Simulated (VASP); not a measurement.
Runs of VASP 6.6.1 on CsRe. It takes space group F-43m (No. 216, cubic). The conventional cell has a = 6.845 Å, b = 6.845 Å, c = 6.845 Å, α = 90.00°, β = 90.00°, γ = 90.00°. Cs (site symmetry -43m) has 4 Re at 2.96 Å as nearest neighbours. Re (site symmetry -43m) has 4 Cs at 2.96 Å as nearest neighbours. The cell was built by a generator and needn't be a form met in nature.

```csv
task,level,potentials or basis,cell,cutoff (eV),target pressure,pressure (GPa)
relaxation of cell and atoms,PBEsol,"VASP PAW PBE potentials, release 64 (Cs_sv, Re)",relaxed to 5 GPa,600,5 GPa,5.0
band structure,AM05,"VASP PAW PBE potentials, release 64 (Cs_sv, Re)",as given,520,-,-2.4
band structure,PBE,"VASP PAW PBE potentials, release 54 (Cs_sv, Re)",as given,600,-,(a)
band structure,BLYP,"VASP PAW PBE potentials, release 64 (Cs_sv, Re)",as given,520,-,2.2
band structure,RPBE,"VASP PAW PBE potentials, release 64 (Cs_sv, Re)",as given,520,-,0.5
```

Alike in all rows: no spin polarisation; k mesh 7 × 7 × 7; smearing fermi-dirac 0.05 eV.

**Question.** Fill in the values left out.

**Answer.** (a) -0.8.

Caveats: the PAW data sets were made with another functional, which shifts forces and pressure a little (some runs); the cell is relaxed towards a set pressure, so the enthalpy falls and the energy may rise (some runs).

Time and hardware: 5 timed runs behind this (inputs of 2 atoms) needed 78 s to 4 min of wall time each (median 1.8 min), on one MPI rank of Intel Xeon Platinum 8259CL (Skylake/Cascade Lake) or Intel Xeon Platinum 8488C (Sapphire Rapids). Of these: AM05 band structure, 78 s; PBE band structure, 4 min. The times give a sense of scale, and aren't a controlled comparison. The hosts were shared with other jobs, which can slow a run.
